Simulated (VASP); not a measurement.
Computed with PBEsol GGA, VASP's PBE PAW potentials (set 64) (plane waves; VASP).

The input files of a VASP run:

POSCAR:
```
V3Si
1
    4.6422212434    -0.0000000000     0.0000000000
    0.0000000000     4.6422212434     0.0000000000
   -0.0000000000     0.0000000000     4.6422212434
V Si
6 2
Direct
  0.2500000000   0.0000000000   0.5000000000
  0.5000000000   0.2500000000   0.0000000000
  0.5000000000   0.7500000000   0.0000000000
  0.7500000000   0.0000000000   0.5000000000
  0.0000000000   0.5000000000   0.7500000000
  0.0000000000   0.5000000000   0.2500000000
  0.5000000000   0.5000000000   0.5000000000
  0.0000000000   0.0000000000   0.0000000000
```

KPOINTS:
```
Automatic mesh
0
Gamma
7 7 7
0 0 0
```

**INCAR**
```
SYSTEM = V3Si
PREC = Accurate
ENCUT = 500
EDIFF = 1E-6
NELM = 100
ALGO = Normal
LREAL = .FALSE.
LASPH = .TRUE.
ISMEAR = 1
SIGMA = 0.1
GGA = PS
LMAXMIX = 4
LWAVE = .FALSE.
LCHARG = .FALSE.
IBRION = 2
ISIF = 3
NSW = 40
EDIFFG = -0.02
```

POTCAR, in this order: V_sv Si (PBE.64 set). Program: vasp_std.

The resulting files:

### OUTCAR
```
 ion  position               nearest neighbor table
   1  0.250  0.000  0.500-   4 2.32   4 2.32   8 2.60   8 2.60   7 2.60   7 2.60   2 2.84   2 2.84
                             3 2.84   5 2.84   5 2.84   6 2.84   6 2.84   3 2.84
   2  0.500  0.250  0.000-   3 2.32   3 2.32   8 2.60   7 2.60   7 2.60   8 2.60   4 2.84   1 2.84
                             4 2.84   5 2.84   6 2.84   5 2.84   6 2.84   1 2.84
   3  0.500  0.750  0.000-   2 2.32   2 2.32   8 2.60   7 2.60   7 2.60   8 2.60   4 2.84   1 2.84
                             4 2.84   5 2.84   6 2.84   5 2.84   6 2.84   1 2.84
   4  0.750  0.000  0.500-   1 2.32   1 2.32   8 2.60   8 2.60   7 2.60   7 2.60   3 2.84   2 2.84
                             3 2.84   5 2.84   5 2.84   6 2.84   6 2.84   2 2.84
   5  0.000  0.500  0.750-   6 2.32   6 2.32   8 2.60   7 2.60   8 2.60   7 2.60   3 2.84   4 2.84
                             1 2.84   4 2.84   1 2.84   2 2.84   3 2.84   2 2.84
   6  0.000  0.500  0.250-   5 2.32   5 2.32   8 2.60   7 2.60   8 2.60   7 2.60   3 2.84   4 2.84
                             1 2.84   4 2.84   1 2.84   2 2.84   3 2.84   2 2.84
   7  0.500  0.500  0.500-   1 2.60   2 2.60   3 2.60   4 2.60   5 2.60   6 2.60   2 2.60   3 2.60
                             1 2.60   4 2.60   5 2.60   6 2.60
   8  0.000  0.000  0.000-   1 2.60   2 2.60   3 2.60   4 2.60   5 2.60   6 2.60   1 2.60   4 2.60
                             5 2.60   6 2.60   2 2.60   3 2.60
  LATTYP: Found a simple cubic cell.
 ALAT       =     4.6422212434
 Subroutine PRICEL returns:
 Original cell was already a primitive cell.
 Subroutine GETGRP returns: Found 48 space group operations
The static configuration has the point symmetry T_h .
 The point group associated with its full space group is O_h .
The dynamic configuration has the point symmetry T_h .
 Subroutine INISYM returns: Found 48 space group operations
 Subroutine IBZKPT returns following result:
 Found     20 irreducible k-points:

 Following reciprocal coordinates:
            Coordinates               Weight
  0.000000  0.000000  0.000000      1.000000
  0.142857  0.000000  0.000000      6.000000
  0.285714  0.000000  0.000000      6.000000
  0.428571  0.000000  0.000000      6.000000
  0.142857  0.142857  0.000000     12.000000
  0.285714  0.142857  0.000000     24.000000
  0.428571  0.142857  0.000000     24.000000
  0.285714  0.285714  0.000000     12.000000
  0.428571  0.285714  0.000000     24.000000
  0.428571  0.428571  0.000000     12.000000
  0.142857  0.142857  0.142857      8.000000
  0.285714  0.142857  0.142857     24.000000
  0.428571  0.142857  0.142857     24.000000
  0.285714  0.285714  0.142857     24.000000
  0.428571  0.285714  0.142857     48.000000
  0.428571  0.428571  0.142857     24.000000
  0.285714  0.285714  0.285714      8.000000
  0.428571  0.285714  0.285714     24.000000
  0.428571  0.428571  0.285714     24.000000
  0.428571  0.428571  0.428571      8.000000
   k-points           NKPTS =     20   k-points in BZ     NKDIM =     20   number of bands    NBANDS=     51
   number of dos      NEDOS =    301   number of ions     NIONS =      8
   total plane-waves  NPLWV =  46656
   dimension x,y,z NGX =    36 NGY =   36 NGZ =   36
   dimension x,y,z NGXF=    72 NGYF=   72 NGZF=   72
   ions per type =               6   2
   PREC   = accura    normal or accurate (medium, high low for compatibility)
   ISTART =      0    job   : 0-new  1-cont  2-samecut
   ICHARG =      2    charge: 1-file 2-atom 10-const
   ISPIN  =      1    spin polarized calculation?
   LNONCOLLINEAR =      F non collinear calculations
   LSORBIT =      F    spin-orbit coupling
   INIWAV =      1    electr: 0-lowe 1-rand  2-diag
   ENCUT  =  500.0 eV  36.75 Ry    6.06 a.u.   8.46  8.46  8.46*2*pi/ulx,y,z
   NELM   =    100;   NELMIN=  2; NELMDL= -5     # of ELM steps
   EDIFF  = 0.1E-05   stopping-criterion for ELM
   LREAL  =      F    real-space projection
   NLSPLINE    = F    spline interpolate recip. space projectors
   LMAXMIX     =    4 max onsite mixed and CHGCAR
   VOSKOWN=      0    Vosko Wilk Nusair interpolation
   EDIFFG = -.2E-01   stopping-criterion for IOM
   NSW    =     40    number of steps for IOM
   NBLOCK =      1;   KBLOCK =     40    inner block; outer block
   IBRION =      2    ionic relax: 0-MD 1-quasi-New 2-CG
...
```

### OSZICAR
```
       N       E                     dE             d eps       ncg     rms          rms(c)
DAV:   1     0.134036051821E+04    0.13404E+04   -0.49250E+04  2056   0.186E+03
DAV:   2     0.568936955850E+01   -0.13347E+04   -0.13151E+04  2040   0.643E+02
DAV:   3    -0.811562757145E+02   -0.86846E+02   -0.84410E+02  2628   0.171E+02
DAV:   4    -0.837288691099E+02   -0.25726E+01   -0.25470E+01  2560   0.283E+01
DAV:   5    -0.837762016049E+02   -0.47332E-01   -0.47230E-01  2528   0.373E+00    0.556E+01
DAV:   6    -0.738579210866E+02    0.99183E+01   -0.77698E+01  2325   0.530E+01    0.689E+00
DAV:   7    -0.734989134122E+02    0.35901E+00   -0.33293E+00  2381   0.113E+01    0.664E+00
DAV:   8    -0.734020903404E+02    0.96823E-01   -0.40645E-01  2420   0.233E+00    0.682E-01
DAV:   9    -0.733977683214E+02    0.43220E-02   -0.21802E-02  2568   0.649E-01    0.490E-01
DAV:  10    -0.733967542952E+02    0.10140E-02   -0.32625E-03  2623   0.372E-01    0.140E-01
DAV:  11    -0.733967714215E+02   -0.17126E-04   -0.12412E-04  2512   0.757E-02    0.492E-02
DAV:  12    -0.733967625342E+02    0.88873E-05   -0.30994E-05  2456   0.316E-02    0.210E-02
DAV:  13    -0.733967631906E+02   -0.65638E-06   -0.11103E-05  1904   0.133E-02    0.456E-03
DAV:  14    -0.733967629251E+02    0.26553E-06   -0.23458E-07  1400   0.298E-03
   1 F= -.73396763E+02 E0= -.73394173E+02  d E =-.733968E+02
       N       E                     dE             d eps       ncg     rms          rms(c)
DAV:   1    -0.736671326606E+02   -0.27037E+00   -0.61304E+00  2113   0.212E+01    0.586E+00
DAV:   2    -0.734117302221E+02    0.25540E+00   -0.22257E+00  2120   0.934E+00    0.140E+00
DAV:   3    -0.733981777959E+02    0.13552E-01   -0.70086E-02  2196   0.151E+00    0.560E-01
DAV:   4    -0.733955440360E+02    0.26338E-02   -0.29176E-02  2240   0.541E-01    0.170E-01
DAV:   5    -0.733949298991E+02    0.61414E-03   -0.30571E-03  2422   0.253E-01    0.118E-01
DAV:   6    -0.733948989289E+02    0.30970E-04   -0.21629E-04  2621   0.877E-02    0.291E-02
DAV:   7    -0.733948786628E+02    0.20266E-04   -0.14980E-04  2258   0.361E-02    0.780E-03
DAV:   8    -0.733948800449E+02   -0.13821E-05   -0.46209E-06  1920   0.105E-02    0.377E-03
DAV:   9    -0.733948805080E+02   -0.46310E-06   -0.14508E-07  1304   0.233E-03
   2 F= -.73394881E+02 E0= -.73391989E+02  d E =0.188242E-02
       N       E                     dE             d eps       ncg     rms          rms(c)
DAV:   1    -0.734871626868E+02   -0.92283E-01   -0.19939E+00  2085   0.120E+01    0.341E+00
DAV:   2    -0.734036312537E+02    0.83531E-01   -0.67345E-01  2137   0.523E+00    0.777E-01
DAV:   3    -0.734000493367E+02    0.35819E-02   -0.18101E-02  2180   0.782E-01    0.341E-01
DAV:   4    -0.733991780668E+02    0.87127E-03   -0.83795E-03  2261   0.293E-01    0.838E-02
DAV:   5    -0.733990168445E+02    0.16122E-03   -0.81401E-04  2542   0.123E-01    0.714E-02
DAV:   6    -0.733990103795E+02    0.64651E-05   -0.58878E-05  2347   0.483E-02    0.168E-02
DAV:   7    -0.733990034953E+02    0.68841E-05   -0.51464E-05  1889   0.215E-02    0.411E-03
DAV:   8    -0.733990028986E+02    0.59671E-06   -0.17103E-06  1721   0.731E-03
   3 F= -.73399003E+02 E0= -.73396286E+02  d E =-.223997E-02
```

### OUTCAR
```
------------------------ aborting loop because EDIFF is reached ----------------------------------------
  FORCE on cell =-STRESS in cart. coord.  units (eV):
  Direction    XX          YY          ZZ          XY          YZ          ZX
  --------------------------------------------------------------------------------------
  Total       -0.0147684     -0.0147684     -0.0147684      0.0000000     -0.0000000      0.0000000
  in kB       -0.2351369     -0.2351369     -0.2351369      0.0000000     -0.0000000      0.0000000
  external PRESSURE =      -0.2351369 kB  Pullay stress =       0.0000000 kB
  volume of cell :      100.63
      direct lattice vectors                 reciprocal lattice vectors
     4.651295970 -0.000000000  0.000000000     0.214993844  0.000000000 -0.000000000
    -0.000000000  4.651295970 -0.000000000     0.000000000  0.214993844  0.000000000
     0.000000000 -0.000000000  4.651295970    -0.000000000  0.000000000  0.214993844
  FREE ENERGIE OF THE ION-ELECTRON SYSTEM (eV)
  ---------------------------------------------------
  free  energy   TOTEN  =       -73.3990028986 eV

  energy  without entropy=      -73.3908512499  energy(sigma->0) =      -73.39628568

 reached required accuracy - stopping structural energy minimisation
```
(Selected blocks of OUTCAR.)

**CONTCAR**
```
V3Si
   1.00000000000000
     4.6512959704389125   -0.0000000000000000    0.0000000000000000
    -0.0000000000000000    4.6512959704389125   -0.0000000000000000
     0.0000000000000000   -0.0000000000000000    4.6512959704389125
  V               Si
     6     2
Direct
     0.2500000000000000    0.0000000000000000    0.5000000000000000
     0.5000000000000000    0.2500000000000000    0.0000000000000000
     0.5000000000000000    0.7500000000000000    0.0000000000000000
     0.7500000000000000    0.0000000000000000    0.5000000000000000
     0.0000000000000000    0.5000000000000000    0.7500000000000000
     0.0000000000000000    0.5000000000000000    0.2500000000000000
     0.5000000000000000    0.5000000000000000    0.5000000000000000
     0.0000000000000000    0.0000000000000000    0.0000000000000000
```

The compound is V3Si in the A15 structure. This run relaxes it. Symmetry was kept, so distortions that lower it aren't found. The run is not spin-polarised, so no magnetic state was tried.
